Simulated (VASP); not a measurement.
# TaPbO4 (P2) in VASP: single point with PBEsol

Aim: the single point of TaPbO4 with PBEsol.

Everything below comes from runs of VASP 6.6.1. Logs are shortened: lines on timing, memory, paths and dates and some standing lists are left out, and cuts for length are marked.

**1. The crystal as given**

It takes space group P2 (No. 3, monoclinic). Conventional cell: a = 5.203 Å, b = 6.019 Å, c = 5.393 Å, α = 90.00°, β = 92.53°, γ = 90.00°. Around Ta (site symmetry 2) lie 4 O at 1.89 to 1.95 Å. Ta (site symmetry 2) is surrounded by 6 O at 1.91 to 2.09 Å. Pb (site symmetry 2) is surrounded by 6 O at 2.41 to 2.60 Å. Around Pb (site symmetry 2) lie 6 O at 2.23 to 2.32 Å. O (site symmetry 1) is surrounded by 1 Ta at 1.89 Å. O (site symmetry 1) has 2 Ta at 1.95 to 2.06 Å as nearest neighbours. Around O (site symmetry 1) lie 1 Ta at 1.91 Å. Around O (site symmetry 1) lie 2 Ta at 2.09 to 2.29 Å and 1 Pb at 2.23 Å.

The cell was built by a generator and needn't be a form met in nature.

**2. Single point, PBEsol**

Input file INCAR:

```
SYSTEM = TaPbO4
ALGO     = Normal         ! electronic algorithm
EDIFF    = 1E-6           ! SCF threshold, eV
ENCUT    = 520            ! plane-wave cutoff, eV
GGA      = PS             ! functional
ISIF     = 2              ! what is computed and relaxed
ISMEAR   = 0              ! smearing method
KPAR     = 8            
LASPH    = .TRUE.         ! aspherical terms in the spheres
LCHARG   = .TRUE.         ! write CHGCAR
LREAL    = .FALSE.        ! projectors in reciprocal space
LVHAR    = .TRUE.       
LWAVE    = .FALSE.        ! write WAVECAR
NELM     = 60             ! most SCF steps
PREC     = Accurate       ! precision mode
SIGMA    = 0.1            ! smearing width, eV
```

Input file KPOINTS:

```
k-points
0
G
  6 6 6
  0 0 0
```

Input file POSCAR:

```
TaPbO4
1.0
    5.2025800000      0.0000000000      0.0000000000
    0.0000000000      6.0186300000      0.0000000000
   -0.2378200000      0.0000000000      5.3872900000
Ta Pb O
2 2 8
Direct
    0.0000000000      0.1764440000      0.0000000000
    0.0000000000      0.8279860000      0.5000000000
    0.5000000000      0.2889930000      0.5000000000
    0.5000000000      0.6829180000      0.0000000000
    0.7481900000      0.3831690000      0.8860850000
    0.2518100000      0.3831690000      0.1139150000
    0.8309300000      0.0851950000      0.2995660000
    0.1690700000      0.0851950000      0.7004340000
    0.2508170000      0.6334150000      0.6515860000
    0.7491830000      0.6334150000      0.3484140000
    0.2239010000      0.8956020000      0.1962270000
    0.7760990000      0.8956020000      0.8037730000
```

Potentials or basis: VASP PAW PBE potentials, release 64 (Ta_pv, Pb_d, O).

Launch:

```sh
$ cat potpaw_PBE.64/Ta_pv/POTCAR potpaw_PBE.64/Pb_d/POTCAR potpaw_PBE.64/O/POTCAR > POTCAR
$ mpirun -np 8 vasp_std > vasp.out
```

OUTCAR:

```text
SYSTEM = TaPbO4
   EDIFF = 1E-6
   ENCUT = 520
   GGA = PS
   ISIF = 2
   ISMEAR = 0
   LASPH = .TRUE.
   LREAL = .FALSE.
   NELM = 60
   PREC = Accurate

 ion  position               nearest neighbor table
   1  0.000  0.176  0.000-   5 1.89   6 1.89   7 1.95   8 1.95  11 2.29  12 2.29   2 3.42   2 3.42
                             3 3.73   3 3.73
   2  0.000  0.828  0.500-   9 1.91  10 1.91   7 2.06   8 2.06  11 2.09  12 2.09   1 3.42   1 3.42
                             4 3.77   4 3.77   3 3.80   3 3.80
   3  0.500  0.289  0.500-   7 2.41   8 2.41   5 2.47   6 2.47   9 2.60  10 2.60   4 3.59   4 3.59
                             1 3.73   1 3.73   2 3.80   2 3.80
   4  0.500  0.683  0.000-  11 2.23  12 2.23   9 2.25  10 2.25   5 2.32   6 2.32   3 3.59   3 3.59
                             2 3.77   2 3.77
   5  0.748  0.383  0.886-   1 1.89   4 2.32   3 2.47
   6  0.252  0.383  0.114-   1 1.89   4 2.32   3 2.47
   7  0.831  0.085  0.300-   1 1.95   2 2.06   3 2.41
   8  0.169  0.085  0.700-   1 1.95   2 2.06   3 2.41
   9  0.251  0.633  0.652-   2 1.91   4 2.25   3 2.60
  10  0.749  0.633  0.348-   2 1.91   4 2.25   3 2.60
  11  0.224  0.896  0.196-   2 2.09   4 2.23   1 2.29
  12  0.776  0.896  0.804-   2 2.09   4 2.23   1 2.29

  LATTYP: Found a simple monoclinic cell.
 ALAT       =     5.2025800000
 B/A-ratio  =     1.1568548682
 C/A-ratio  =     1.0365120161
 COS(beta)  =    -0.0441016935

  Lattice vectors:

 A1 = (   5.2025800000,   0.0000000000,   0.0000000000)
 A2 = (   0.0000000000,   6.0186300000,   0.0000000000)
 A3 = (  -0.2378200000,   0.0000000000,   5.3872900000)

Analysis of symmetry for initial positions (statically):
=====================================================================
 Subroutine PRICEL returns:
 Original cell was already a primitive cell.

 Routine SETGRP: Setting up the symmetry group for a
 simple monoclinic supercell.

 Subroutine GETGRP returns: Found  2 space group operations
 (whereof  2 operations were pure point group operations)
 out of a pool of  4 trial point group operations.

The static configuration has the point symmetry C_2 .

Analysis of symmetry for dynamics (positions and initial velocities):
=====================================================================
 Subroutine PRICEL returns:
 Original cell was already a primitive cell.

 Routine SETGRP: Setting up the symmetry group for a
 simple monoclinic supercell.

 Subroutine GETGRP returns: Found  2 space group operations
[... 136 lines left out ...]
   EMIN   =  10.00;   EMAX   =-10.00  energy-range for DOS
   EFERMI =   0.00;   METHOD = LEGACY
   ISMEAR =     0;   SIGMA  =   0.10  broadening in eV -4-tet -1-fermi 0-gaus
   EFERMI_NEDOS =   21; number of points for ismear=-14 and -15
   IALGO  =     38    algorithm
   IMIX   =      4    mixing-type and parameters
     AMIX     =   0.40;   BMIX     =  1.00
     AMIX_MAG =   1.60;   BMIX_MAG =  1.00
  volume/ion in A,a.u.               =      14.06        94.86
  Fermi-wavevector in a.u.,A,eV,Ry     =   1.366012  2.581389 25.388329  1.865990
  Thomas-Fermi vector in A             =   2.492190
   LORBIT       =      0    0 simple, 1 ext, 2 COOP (PROOUT), +10 PAW based schemes
   GGA     = PS    functional components
   LHFCALC =     F    Hartree Fock is set to
   AEXX    =    0.0000 exact exchange contribution
   IVDW    =     0    specifies the selected vdW correction
   LEPSILON=     F    determine dielectric tensor
   LRPA    =     F    only Hartree local field effects (RPA)
 non-spin polarized calculation
 Gauss-broadening in eV      SIGMA  =   0.10
  energy-cutoff  :      520.00
  volume of cell :      168.69
 maximum number of plane-waves:      4570
   NGX = 19   NGY = 23   NGZ = 21

 number of electron      97.9999994 magnetization

 Free energy of the ion-electron system (eV)
  ---------------------------------------------------
  ext. energy  EPLUGINS =         0.00000000
  ---------------------------------------------------
  free energy    TOTEN  =       -99.65227166 eV

  energy without entropy =      -99.65209738  energy(sigma->0) =      -99.65218452

 E-fermi :   3.7238     XC(G=0): -10.8146

 val. band max:        3.6095156424   @ k =   0.5000   0.0000  -0.0000
 cond. band min:       3.8485820593   @ k =   0.0000   0.0000   0.5000
 fundamental gap:      0.2390664168
 Fermi energy:         3.7238188103

 k-point     1 :       0.0000    0.0000    0.0000
  band No.  band energies     occupation
      1     -31.3658      2.00000
      2     -31.3301      2.00000
      3     -31.2884      2.00000
      4     -31.1184      2.00000
      5     -31.0608      2.00000
      6     -31.0459      2.00000
[... 1453 lines left out ...]
     57       8.4925      0.00000
     58       8.9042      0.00000

 [... further k-points ...]

------------------------ aborting loop because EDIFF is reached ----------------------------------------

  FORCE on cell =-STRESS in cart. coord.  units (eV):
  Direction    XX          YY          ZZ          XY          YZ          ZX
  --------------------------------------------------------------------------------------
  -------------------------------------------------------------------------------------
  Total       -5.6987571     -5.5946441     -5.9046571      0.0000000      0.0000000     -0.0383095
  in kB      -54.1257545    -53.1369079    -56.0813548      0.0000000      0.0000000     -0.3638564
  external PRESSURE =     -54.4480057 kB  Pullay stress =       0.0000000 kB

 VOLUME and BASIS-vectors are now :
 -----------------------------------------------------------------------------
  energy-cutoff  :      520.00
  volume of cell :      168.69
      direct lattice vectors                 reciprocal lattice vectors
     5.202580000  0.000000000  0.000000000     0.192212325  0.000000000  0.008485145
     0.000000000  6.018630000  0.000000000     0.000000000  0.166150769  0.000000000
    -0.237820000  0.000000000  5.387290000     0.000000000  0.000000000  0.185622085

 POSITION                                       TOTAL-FORCE (eV/Angst)
 -----------------------------------------------------------------------------------
      0.00000      1.06195      0.00000         0.000000     -0.016780      0.000000
     -0.11891      4.98334      2.69365         0.000000      0.071577      0.000000
      2.48238      1.73934      2.69365         0.000000      0.036601      0.000000
      2.60129      4.11023      0.00000         0.000000     -0.063491      0.000000
      3.68179      2.30615      4.77360         0.043238     -0.091492      0.057338
      1.28297      2.30615      0.61369        -0.043238     -0.091492     -0.057338
      4.25174      0.51276      1.61385         0.148580     -0.055869     -0.038837
      0.71302      0.51276      3.77344        -0.148580     -0.055869      0.038837
      1.14994      3.81229      3.51028        -0.045940      0.127108     -0.002609
      3.81482      3.81229      1.87701         0.045940      0.127108      0.002609
      1.11820      5.39030      1.05713        -0.114840      0.006300      0.021813
      3.84656      5.39030      4.33016         0.114840      0.006300     -0.021813
 -----------------------------------------------------------------------------------
    total drift:                                0.000000     -0.000727     -0.000002

  FREE ENERGIE OF THE ION-ELECTRON SYSTEM (eV)
  ---------------------------------------------------
  free  energy   TOTEN  =       -99.6522716624 eV

  energy  without entropy=      -99.6520973832  energy(sigma->0) =      -99.65218452
```

stdout:

```text
POSCAR found type information on POSCAR TaPbO
 POSCAR found :  3 types and      12 ions
 scaLAPACK will be used
 -----------------------------------------------------------------------------
|                                                                             |
|           W    W    AA    RRRRR   N    N  II  N    N   GGGG   !!!           |
[... 21 lines left out ...]
|                                                                             |
 -----------------------------------------------------------------------------

 LDA part: xc-table for (Slater+PW92), standard interpolation
 POSCAR, INCAR and KPOINTS ok, starting setup
 FFT: planning ... GRIDC
 FFT: planning ... GRID_SOFT
 FFT: planning ... GRID
 WAVECAR not read
 entering main loop
```

Wall time 3.5 min (8 MPI ranks of Intel Xeon Platinum 8259CL at 2.50GHz (Skylake/Cascade Lake), shared host); peak memory 0.72 GiB.

What came out:

```yaml
Free_energy: -99.6523 eV
Pressure: -5.4 GPa
Largest_force: 0.163 eV/Å
Band_gap_on_the_k_mesh: 0.24 eV, indirect (least direct gap 0.87 eV)
```

Forces on the atoms (eV/Å):
```
Ta   0.000 -0.017  0.000
Ta   0.000  0.072  0.000
Pb   0.000  0.037  0.000
Pb   0.000 -0.063  0.000
O    0.043 -0.091  0.057
O   -0.043 -0.091 -0.057
O    0.149 -0.056 -0.039
O   -0.149 -0.056  0.039
O   -0.046  0.127 -0.003
O    0.046  0.127  0.003
O   -0.115  0.006  0.022
O    0.115  0.006 -0.022
```

Stress tensor (GPa, compression positive):
```
-5.41  0.00 -0.04
 0.00 -5.31  0.00
-0.04  0.00 -5.61
```

Caveat: the PAW data sets were made with another functional, which shifts forces and pressure a little; spin-orbit coupling is left out, which as a rule narrows the gap of such compounds by several tenths of an eV. Expect the measured gap to be larger: semilocal functionals such as PBEsol lack the derivative discontinuity.
